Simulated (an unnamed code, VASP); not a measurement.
**Cross-check of MgSe (MgSe (001), 5 units) between VASP and the unnamed code**

One calculation is typed for both programs; each brings its own data sets and cutoff. How far apart do they land? The structure shown is the end of the VASP relaxation below.

Method: plane waves, with VASP 6.6.1 beside it; single point at PBE and band structure at PBE, in the unnamed code.

## (1) The starting structure

The cell holds 10 atoms: 5 Mg and 5 Se. Its edges and angles: a = 3.861 Å, b = 3.861 Å, c = 28.920 Å, α = 90.0°, β = 90.0°, γ = 90.0°. It derives from MgSe (rocksalt MgSe). Vacuum lies along c.

## (2) VASP: relaxation, PBE

This run makes the geometry at which the two programs are then compared.

Lines of VASP's logs that name or quote its potential files are left out.

Input file INCAR:

```
SYSTEM = MgSe
PREC = Normal
ENCUT = 300
EDIFF = 1E-05
NELM = 120
ISMEAR = 0
SIGMA = 0.05
LREAL = .FALSE.
ALGO = Fast
GGA = PE
NBANDS = 30
LORBIT = 11
LWAVE = .FALSE.
LCHARG = .FALSE.
KPAR = 4
IBRION = 2
NSW = 40
ISIF = 2
EDIFFG = -0.03
POTIM = 0.4
MAXMIX = 40
IDIPOL = 3
LDIPOL = .TRUE.
DIPOL = 0.5 0.5 0.5
```

Input file POSCAR:

```
MgSe
1.0
    3.8608030300      0.0000000000      0.0000000000
    0.0000000000      3.8608030300      0.0000000000
    0.0000000000      0.0000000000     28.9200000000
Mg Se
5 5
Direct
    0.5000000000      0.5000000000      0.3112033195
    0.0000000000      0.0000000000      0.4056016598
    0.5000000000      0.5000000000      0.5000000000
    0.0000000000      0.0000000000      0.5943983402
    0.5000000000      0.5000000000      0.6887966805
    0.0000000000      0.0000000000      0.3112033195
    0.5000000000      0.5000000000      0.4056016598
    0.0000000000      0.0000000000      0.5000000000
    0.5000000000      0.5000000000      0.5943983402
    0.0000000000      0.0000000000      0.6887966805
```

Input file KPOINTS:

```
Automatic mesh
0
Gamma
8 8 1
0 0 0
```

PAW data sets: Mg and Se (PBE family, release 64).

Run with:

```sh
mpirun -np 4 vasp_std
```

Numbers of over 12 decimals in the logs are rounded to 6 here.

The program printed:

```text
[banner, memory and clock lines left out]
running    4 mpi-ranks, on    1 nodes
 distrk:  each k-point on    1 cores,    4 groups
 distr:  one band on    1 cores,    1 groups

 POSCAR found type information on POSCAR MgSe
 POSCAR found :  2 types and      10 ions
 LDA part: xc-table for (Slater+PW92), standard interpolation
 POSCAR, INCAR and KPOINTS ok, starting setup
 FFT: planning ... GRIDC
 FFT: planning ... GRID_SOFT
 FFT: planning ... GRID
 WAVECAR not read
 entering main loop
       N       E                     dE             d eps       ncg     rms          rms(c)
DAV:   1     0.198046586764E+03    0.19805E+03   -0.10116E+04   900   0.645E+02
DAV:   2    -0.100814589198E+02   -0.20813E+03   -0.20110E+03  1274   0.151E+02
DAV:   3    -0.378538293563E+02   -0.27772E+02   -0.27591E+02  1076   0.590E+01
DAV:   4    -0.386947185091E+02   -0.84089E+00   -0.83979E+00  1210   0.125E+01
DAV:   5    -0.387113986848E+02   -0.16680E-01   -0.16677E-01  1142   0.161E+00    0.683E+00
RMM:   6    -0.370198971933E+02    0.16915E+01   -0.22663E+00   900   0.452E+00    0.417E+00
RMM:   7    -0.367389065399E+02    0.28099E+00   -0.24536E+00   900   0.461E+00    0.194E+00
RMM:   8    -0.367375779551E+02    0.13286E-02   -0.35659E-01   900   0.205E+00    0.748E-01
RMM:   9    -0.367178224227E+02    0.19756E-01   -0.50776E-02   900   0.791E-01    0.143E-01
RMM:  10    -0.367202483824E+02   -0.24260E-02   -0.20426E-02   901   0.424E-01    0.226E-01
RMM:  11    -0.367189722027E+02    0.12762E-02   -0.27190E-03   900   0.197E-01    0.442E-02
RMM:  12    -0.367194429410E+02   -0.47074E-03   -0.17478E-03   900   0.139E-01    0.308E-02
RMM:  13    -0.367196807292E+02   -0.23779E-03   -0.23119E-04   918   0.559E-02    0.270E-02
RMM:  14    -0.367200231341E+02   -0.34240E-03   -0.88611E-05   770   0.306E-02    0.183E-02
RMM:  15    -0.367201166171E+02   -0.93483E-04   -0.72136E-05   797   0.237E-02    0.370E-03
RMM:  16    -0.367201978555E+02   -0.81238E-04   -0.15806E-05   635   0.121E-02    0.314E-03
RMM:  17    -0.367202136645E+02   -0.15809E-04   -0.48117E-06   514   0.575E-03    0.310E-03
RMM:  18    -0.367202255517E+02   -0.11887E-04   -0.19560E-06   443   0.439E-03    0.161E-03
RMM:  19    -0.367202346390E+02   -0.90872E-05   -0.29313E-06   551   0.518E-03
   1 F= -.36720235E+02 E0= -.36720235E+02  d E =-.367202E+02
[... from here on, the cycles between the ionic steps are left out ...]
   2 F= -.36763604E+02 E0= -.36763604E+02  d E =-.433692E-01
   3 F= -.36838053E+02 E0= -.36838053E+02  d E =-.117818E+00
   4 F= -.36843707E+02 E0= -.36843707E+02  d E =-.123472E+00
   5 F= -.36862311E+02 E0= -.36862311E+02  d E =-.186044E-01
   6 F= -.36870359E+02 E0= -.36870359E+02  d E =-.266516E-01
   7 F= -.36873513E+02 E0= -.36873513E+02  d E =-.315450E-02
   8 F= -.36875206E+02 E0= -.36875206E+02  d E =-.484729E-02
   9 F= -.36875758E+02 E0= -.36875758E+02  d E =-.551771E-03
  10 F= -.36876663E+02 E0= -.36876663E+02  d E =-.145714E-02
  11 F= -.36877094E+02 E0= -.36877094E+02  d E =-.430451E-03
 ZBRENT: can't locate minimum, use default step
 trial-energy change:   -0.000430  1 .order   -0.000424   -0.000471   -0.000376
 step:   4.8031(harm=  5.9817)  dis= 0.01399  next Energy=   -36.877836 (dE=-0.117E-02)
 bond charge predicted
       N       E                     dE             d eps       ncg     rms          rms(c)
DAV:   1    -0.368764438467E+02    0.65410E-03   -0.32956E-01   924   0.225E+00    0.205E-01
RMM:   2    -0.368776342746E+02   -0.11904E-02   -0.14348E-02   900   0.492E-01    0.326E-02
RMM:   3    -0.368777917530E+02   -0.15748E-03   -0.13840E-03   897   0.175E-01    0.179E-02
RMM:   4    -0.368778190893E+02   -0.27336E-04   -0.25698E-04   880   0.754E-02    0.213E-02
RMM:   5    -0.368778224626E+02   -0.33733E-05   -0.52753E-05   741   0.351E-02
  12 F= -.36877822E+02 E0= -.36877822E+02  d E =-.115933E-02
 curvature:  -6.92 expect dE=-0.180E-03 dE for cont linesearch -0.207E-04
 trial: gam= 0.00000 g(F)=  0.260E-04 g(S)=  0.000E+00 ort = 0.538E-04 (trialstep = 0.192E+01)
 search vector abs. value=  0.260E-04
 reached required accuracy - stopping structural energy minimisation
```

OUTCAR, selected parts (step 2):

```text
ion  position               nearest neighbor table
   1  0.500  0.500  0.311-   7 2.73   6 2.73   6 2.73   6 2.73   6 2.73
   2  0.000  0.000  0.406-   8 2.73   6 2.73   7 2.73   7 2.73   7 2.73   7 2.73
   3  0.500  0.500  0.500-   7 2.73   9 2.73   8 2.73   8 2.73   8 2.73   8 2.73
   4  0.000  0.000  0.594-   8 2.73  10 2.73   9 2.73   9 2.73   9 2.73   9 2.73
   5  0.500  0.500  0.689-   9 2.73  10 2.73  10 2.73  10 2.73  10 2.73
   6  0.000  0.000  0.311-   2 2.73   1 2.73   1 2.73   1 2.73   1 2.73
   7  0.500  0.500  0.406-   3 2.73   1 2.73   2 2.73   2 2.73   2 2.73   2 2.73
   8  0.000  0.000  0.500-   2 2.73   4 2.73   3 2.73   3 2.73   3 2.73   3 2.73
   9  0.500  0.500  0.594-   3 2.73   5 2.73   4 2.73   4 2.73   4 2.73   4 2.73
  10  0.000  0.000  0.689-   4 2.73   5 2.73   5 2.73   5 2.73   5 2.73

  LATTYP: Found a simple tetragonal cell.
 ALAT       =     3.8608030300
 C/A-ratio  =     7.4906696289

 Subroutine GETGRP returns: Found 16 space group operations
 (whereof 16 operations were pure point group operations)

The static configuration has the point symmetry D_4h.

 Found     15 irreducible k-points:

   k-points           NKPTS =     15   k-points in BZ     NKDIM =     15   number of bands    NBANDS=     30

   dimension x,y,z NGX =    16 NGY =   16 NGZ =  126
   dimension x,y,z NGXF=    32 NGYF=   32 NGZF=  252

   ENCUT  =  300.0 eV  22.05 Ry    4.70 a.u.   5.45  5.45 40.84*2*pi/ulx,y,z

   NELECT =      40.0000    total number of electrons

 k-points in reciprocal lattice and weights: Automatic mesh
   0.00000000  0.00000000  0.00000000       0.016
   0.12500000  0.00000000  0.00000000       0.062
   0.25000000  0.00000000  0.00000000       0.062
   0.37500000  0.00000000  0.00000000       0.062
   0.50000000  0.00000000  0.00000000       0.031
   0.12500000  0.12500000  0.00000000       0.062
   0.25000000  0.12500000  0.00000000       0.125
   0.37500000  0.12500000  0.00000000       0.125
   0.50000000  0.12500000  0.00000000       0.062
[...]
0.50000000  0.37500000  0.00000000       0.062
   0.50000000  0.50000000  0.00000000       0.016

 dipolmoment           0.000000      0.000000     -0.000000 electrons x Angstroem

 average (electrostatic) potential at core
       1 -42.7168       2 -42.4832       3 -42.4338       4 -42.4832       5 -42.7168
       6 -58.0094       7 -58.2484       8 -58.0166       9 -58.2484      10 -58.0094

 E-fermi :  -1.0941

 k-point     1 :       0.0000    0.0000    0.0000
  band No.  band energies     occupation
    ...
     16      -1.6990      2.00000
     17      -1.6990      2.00000
     18      -1.6916      2.00000
     19      -1.3644      2.00000
     20      -1.3644      2.00000
     21       0.7978      0.00000
     22       1.1066      0.00000
     23       1.2903      0.00000
     24       2.0778      0.00000
     25       2.6002      0.00000
    ...

 k-point     2 :       0.1250    0.0000    0.0000
  band No.  band energies     occupation
    ...
     16      -1.9584      2.00000
     17      -1.7227      2.00000
     18      -1.6630      2.00000
     19      -1.4445      2.00000
     20      -1.3577      2.00000
     21       1.3281      0.00000
     22       1.7099      0.00000
     23       1.7265      0.00000
     24       2.3813      0.00000
     25       2.8392      0.00000
    ...

 k-point     3 :       0.2500    0.0000    0.0000
  band No.  band energies     occupation
    ...
     16      -1.8070      2.00000
     17      -1.7345      2.00000
     18      -1.7272      2.00000
     19      -1.5836      2.00000
     20      -1.3697      2.00000
     21       2.0413      0.00000
     22       2.2999      0.00000
     23       2.5202      0.00000
     24       2.8412      0.00000
     25       3.0200      0.00000
    ...

  Total       -1.0323855     -1.0323855      0.2192511      0.0000000      0.0000000      0.0000000
  in kB       -3.8370626     -3.8370626      0.8148895      0.0000000      0.0000000      0.0000000
  external PRESSURE =      -2.2864119 kB  Pullay stress =       0.0000000 kB

  energy-cutoff  :      300.00
  volume of cell :      431.08
      direct lattice vectors                 reciprocal lattice vectors
     3.860803030  0.000000000  0.000000000     0.259013473  0.000000000  0.000000000
     0.000000000  3.860803030  0.000000000     0.000000000  0.259013473  0.000000000
     0.000000000  0.000000000 28.920000000     0.000000000  0.000000000  0.034578147

 POSITION                                       TOTAL-FORCE (eV/Angst)
 -----------------------------------------------------------------------------------
      1.93040      1.93040      9.09879         0.000000      0.000000     -0.011686
      0.00000      0.00000     11.61705         0.000000     -0.000000     -0.006669
      1.93040      1.93040     14.46000         0.000000     -0.000000      0.000000
      0.00000      3.86080     17.30295         0.000000     -0.000000      0.006669
      1.93040      1.93040     19.82121         0.000000     -0.000000      0.011686
      0.00000      0.00000      8.83601        -0.000000     -0.000000     -0.008044
      1.93040      1.93040     11.72978        -0.000000      0.000000      0.009526
      0.00000      0.00000     14.46000         0.000000     -0.000000      0.000000
      1.93040      1.93040     17.19022         0.000000      0.000000     -0.009526
      0.00000      0.00000     20.08399         0.000000     -0.000000      0.008044
 -----------------------------------------------------------------------------------
    total drift:                                0.000000     -0.000000     -0.000000

  FREE ENERGIE OF THE ION-ELECTRON SYSTEM (eV)
  ---------------------------------------------------
  free  energy   TOTEN  =       -36.8778224626 eV

  energy  without entropy=      -36.8778224626  energy(sigma->0) =      -36.87782246

 reached required accuracy - stopping structural energy minimisation

 vacuum level on the upper side and lower side of the slab         3.977         3.977

 total charge
# of ion       s       p       d       tot
------------------------------------------
    1        0.145   0.113   0.029   0.287
    2        0.141   0.118   0.031   0.291
    3        0.141   0.120   0.033   0.294
    4        0.141   0.118   0.031   0.291
    5        0.145   0.113   0.029   0.287
    6        1.438   2.449   0.009   3.895
    7        1.435   2.507   0.013   3.954
    8        1.435   2.484   0.011   3.930
    9        1.435   2.507   0.013   3.954
   10        1.438   2.449   0.009   3.895
--------------------------------------------------
tot          7.894  12.976   0.208  21.078

[... 3 further parts left out ...]
```

The run keeps the 16 symmetry operations of its start, so it cannot find a distortion of lower symmetry.

## (3) the unnamed code: single point, PBE

The unnamed code runs on its default PAW (the set named soft_2) files.

The same cell, functional, mesh and smearing now go to the unnamed code, which takes its cutoff from its data sets.

Input file input.yaml:

```yaml
crystal:
  lattice:
    - [3.86080303, 0.0, 0.0]
    - [0.0, 3.86080303, 0.0]
    - [0.0, 0.0, 28.92]
  atoms:
    - { symbol: Mg, position: [0.5, 0.5, 0.31461941] }
    - { symbol: Mg, position: [0.0, 0.0, 0.40169614] }
    - { symbol: Mg, position: [0.5, 0.5, 0.5] }
    - { symbol: Mg, position: [0.0, 0.0, 0.59830386] }
    - { symbol: Mg, position: [0.5, 0.5, 0.68538059] }
    - { symbol: Se, position: [0.0, 0.0, 0.30553295] }
    - { symbol: Se, position: [0.5, 0.5, 0.40559389] }
    - { symbol: Se, position: [0.0, 0.0, 0.5] }
    - { symbol: Se, position: [0.5, 0.5, 0.59440611] }
    - { symbol: Se, position: [0.0, 0.0, 0.69446705] }
hamiltonian:
  xc: pbe
  pseudopotentials: { kind: paw }
kpoints:
  mp_grid: { grid: [8, 8, 1] }
scf:
  occupations: { method: gaussian, width: 0.05 }
  n_extra_bands: 6
efield:
  axis: 3
  dipole_correction: true
  ramp_width: 0.04
output:
  forces: true
  eigenvalues: true
```

Run with:

```sh
dft run input.yaml --threads 4 --pin off --max-ram 9216MiB --backend cpu --events-out ev --progress --plain --runs-dir out
```

The program printed:

```text
scf.n_extra_bands = 6 over 65 filled bands (N_el = 130.0): the run solves 71 bands
Engine: dft, x86_64-unknown-linux-gnu
Pseudopotentials: kind: paw
Pseudopotential: Mg, paw, valence charge 10, recommended cutoff 420 eV (normal), Mg.paw
Pseudopotential: Se, paw, valence charge 16, recommended cutoff 420 eV (normal), Se.paw
Functional definition: PBE
  parameter kappa = 0.804
  parameter beta = 0.066725
  exchange = pbe_x(kappa = kappa, mu = beta*pi^2/3)
  correlation = pbe_c(beta = beta)
Crystal: 10 atoms, lattice volume = 431.076 Å³
Basis set: ecut = 420 eV, 8497 PW (Γ), exchange–correlation on 54×54×400 points (8 copies of the dense FFT grid, shifted against one another)
Bands: 71, of which v1, the nominal top of the filled ones, is band 65 counted from 1 (64 counted from 0)
Symmetry: 8 space group operations
k-points: 15 of 64
Non-local potential: Mg, projectors of the file, l = 0: 3, l = 1: 2, l = 2: 1
Non-local potential: Se, projectors of the file, l = 0: 2, l = 1: 2, l = 2: 3, l = 3: 1
PAW form: soft (Blöchl's): semilocal exchange-correlation on the pseudo side does not see the compensation charge
PAW one-centre angular grid: Mg, 110 points (default); XC on 64 Gauss nodes
PAW one-centre angular grid: Se, 590 points (default); XC on 64 Gauss nodes
Initial density: superposition of atomic densities (neutral atoms: chi_scale 0, normalization atom), corrected by the library's trained network
Initial wavefunctions: pseudopotential atomic-orbital guess
Functional: x = pbe(κ = 0.804, μ = 0.219515), c = pbe(β = 0.066725)
SCF iter   1: F=—  HF=-36976.248612 eV  |F-HF|=—  |Δ(HF+E_count)|=         —  Δρ=8.96e-4  dr2=1.24e-2  ethr=1.77e-3  p=0.000 e·Å  D=1.44e-14 V/Å  ΔV_dip=-0.00 eV  dr2_dipole=1.08e-9  V_vac-E_F(+/−)=4.35/4.35 eV  ⟨swp⟩=8.5  Hψ=4672  notcnv=0
efield: sawtooth ramp at fractional position 0.9800 (placed from the atoms, in the widest stretch of the axis that holds none; the zero of the levels goes with the place), width 0.0400; the density the first Hamiltonian is built on has a dipole p = 0.000 e·Å; the dipole correction subtracts the counter field D = 1.44e-14 V/Å, which shifts the + side's vacuum level by -0.00 eV against the − side's; the planar-averaged density in the ramp window peaks in size at 1.1e-5 e/Å³
preconditioner: auto → Resta (q_TF=auto, 2.234 Å⁻¹)  ε∞=2.7  [insulator: Δε(μ)=1.781 eV  Ē_g=8.568 eV  σ=0.050 eV  W_gap=1.00  n_scr=80 (ndim 8)  ℏωp=11.3 eV  f_vac=0.499  D(μ)=0.00/eV (n_scr^D=0)  ε∞_Penn≈2.7  vacuum switching on, ρ_ref=5.3e-3 e/Å³]
SCF iter   2: F=—  HF=-36976.247712 eV  |F-HF|=—  |Δ(HF+E_count)|=   9.00e-4  Δρ=4.48e-4  dr2=1.42e-3  ethr=9.56e-6  p=0.000 e·Å  D=7.54e-6 V/Å  ΔV_dip=-0.00 eV  dr2_dipole=6.88e-10  V_vac-E_F(+/−)=4.42/4.42 eV  ⟨swp⟩=2.3  Hψ=1644  notcnv=0  defer=12
SCF iter   3: F=—  HF=-36976.248003 eV  |F-HF|=—  |Δ(HF+E_count)|=   2.92e-4  Δρ=2.18e-4  dr2=3.01e-4  ethr=1.09e-6  p=0.000 e·Å  D=1.71e-6 V/Å  ΔV_dip=-0.00 eV  dr2_dipole=2.31e-11  V_vac-E_F(+/−)=4.41/4.41 eV  ⟨swp⟩=2.0  Hψ=1311  notcnv=0  defer=12
SCF iter   4: F=—  HF=-36976.248174 eV  |F-HF|=—  |Δ(HF+E_count)|=   1.71e-4  Δρ=5.78e-5  dr2=1.91e-5  ethr=2.32e-7  p=0.000 e·Å  D=1.47e-6 V/Å  ΔV_dip=-0.00 eV  dr2_dipole=1.45e-10  V_vac-E_F(+/−)=4.42/4.42 eV  ⟨swp⟩=2.0  Hψ=1332  notcnv=0  defer=12
SCF iter   5: F=—  HF=-36976.247922 eV  |F-HF|=—  |Δ(HF+E_count)|=   2.52e-4  Δρ=1.75e-5  dr2=1.62e-6  ethr=1.47e-8  p=-0.000 e·Å  D=-1.52e-6 V/Å  ΔV_dip=0.00 eV  dr2_dipole=1.54e-10  V_vac-E_F(+/−)=4.42/4.42 eV  ⟨swp⟩=2.0  Hψ=1798  notcnv=0  defer=12
SCF iter   6: F=-36976.247922 eV  HF=-36976.247922 eV  |F-HF|=3.70e-7  |Δ(HF+E_count)|=   8.53e-8  Δρ=4.30e-6  dr2=9.30e-8  ethr=7.69e-11  p=0.000 e·Å  D=1.11e-6 V/Å  ΔV_dip=-0.00 eV  dr2_dipole=6.87e-11  V_vac-E_F(+/−)=4.42/4.42 eV  ⟨swp⟩=10.9  Hψ=6142  notcnv=0
SCF 1 converged in 6 iterations: F = -36976.247922 eV  dr2 = 9.30e-8
  greatest PAW one-centre occupation: 1.000 electrons in one spin orbital (limit 2), on the Mg atom at site 2 (counted from 0), in its partial waves of l = 0
SCF converged after 6 iterations
Free energy (F): -36976.247922 eV
Harris-Foulkes:  -36976.247922 eV  (|F-HF|=3.70e-7)
Internal energy: -36976.247922 eV  (E = F + TS)
E sigma→0 (E₀):  -36976.247922 eV
Fermi energy:    1.692946 eV
Dipole field:    D = -0.000006 V/Å  (p = -0.000015 e·Å, saw-weighted, corrected)
Work function:   Φ+ = 4.4227 eV   Φ− = 4.4225 eV
Levels:          The Fermi level and band energies are counted from a zero that moves with the ramp; work functions are not
--- Per-component energies (eV) ---
  E_band       = -4390.562636
  E_kinetic    = 979.877526
  E_local      = -158062.855173  (includes V_loc(G=0)·N_el)
  E_nonlocal   = -2506.739052
  E_hartree    = 77464.775803
  E_xc         = -671.299030
  E_vxc        = -685.039159  (∫ρ·V_xc dr)
  E_paw        = -11018.271511  (= ΣΔE_a)
  E_vpaw       = 954.652950  (= ΣTr[D̂ρ^β])
  E_aug_tail   = -0.002989  (compensation charges beyond the density's cutoff)
  E_efield     = 0.000000  (sawtooth field / dipole correction)
  E_vefield    = 0.000000  (∫n·V_field dr)
  E_ewald      = 56838.266503
  E_smearing   = -0.000000  (= −TS)
  E_closure    = -0.000000  (closes the sum)
  Σ components = -36976.247922   (vs F -36976.247922, Δ=0.00e0)
--- Forces (eV/Å), atoms counted from 1 ---
  atom   1  Mg    -0.00000000     0.00000000    -0.01809777
  atom   2  Mg     0.00000000     0.00000000    -0.00820372
  atom   3  Mg    -0.00000000     0.00000000    -0.00000697
  atom   4  Mg    -0.00000000     0.00000000     0.00819214
  atom   5  Mg     0.00000000     0.00000000     0.01809107
  atom   6  Se    -0.00000000     0.00000000    -0.01246191
  atom   7  Se    -0.00000000     0.00000000     0.00600698
  atom   8  Se     0.00000000     0.00000000     0.00000816
  atom   9  Se     0.00000000     0.00000000    -0.00599268
  atom  10  Se     0.00000000     0.00000000     0.01246837
  max |Σ_I F_I| component: 3.66e-6 eV/Å
--- Band table (eV; the first three rows and the last of 15) ---
  k-point 0: bands = [... 61 lower, 0.4344, 0.4403, 0.7659, 0.7659, 2.9480, 3.2524, 3.4395, 4.2212, ... 2 higher]
  k-point 1: bands = [... 61 lower, 0.4083, 0.4701, 0.6854, 0.7723, 3.4773, 3.8577, 3.8696, 4.5243, ... 2 higher]
  k-point 2: bands = [... 61 lower, 0.3958, 0.4032, 0.5487, 0.7597, 4.1885, 4.4452, 4.6635, 4.9829, ... 2 higher]
  k-point 14: bands = [... 61 lower, -1.1206, -1.0946, -0.3033, -0.1314, 2.6117, 3.0122, 3.2866, 4.3078, ... 2 higher]
```

The job ended after 6 s (4 threads of Intel Xeon Platinum 8559C (Emerald Rapids), shared host; peak memory 1.2 GiB; 23 s of CPU time).

The column dr2 measures how far the density is from self-consistency, as an energy; F and HF (Harris–Foulkes) agree once it is small.

## (4) Comparison

Known differences besides the potentials themselves: the data sets hold 130 valence electrons in the unnamed code (default PAW (the set named soft_2) files) and 40 in VASP; the cutoff is 420 eV in the unnamed code and 300 eV in VASP (PREC = Normal); VASP leaves aspherical gradient terms in its spheres out (LASPH is not set), the unnamed code keeps them. Total energies have different zeros and are not compared.

Both answers:

| quantity | unnamed code | VASP | difference |
| --- | --- | --- | --- |
| gap on the k mesh (eV) | 1.839 | 1.813 | +0.026 |

At this near-relaxed geometry the largest component of a force difference is 6 meV/Å. A gap on the mesh is an upper bound, since the band edges may lie between its points. VASP's last cycles still show a density residual of 2e-03, so its state may not be settled.

[end of part 1 of 2]

[Lines on the potential files, build, host, timing and source positions are cut from VASP's logs without a mark.]

[Logs are printed without paths, hosts, clocks, repeated set-up lines and the standing remarks that a program may print on its own settings, such as how far it seeks lower states.]

[Hosts, paths, dates, database ids (printed as entryN), source tags and the programs' standing remarks are cut or masked in the printed files.]
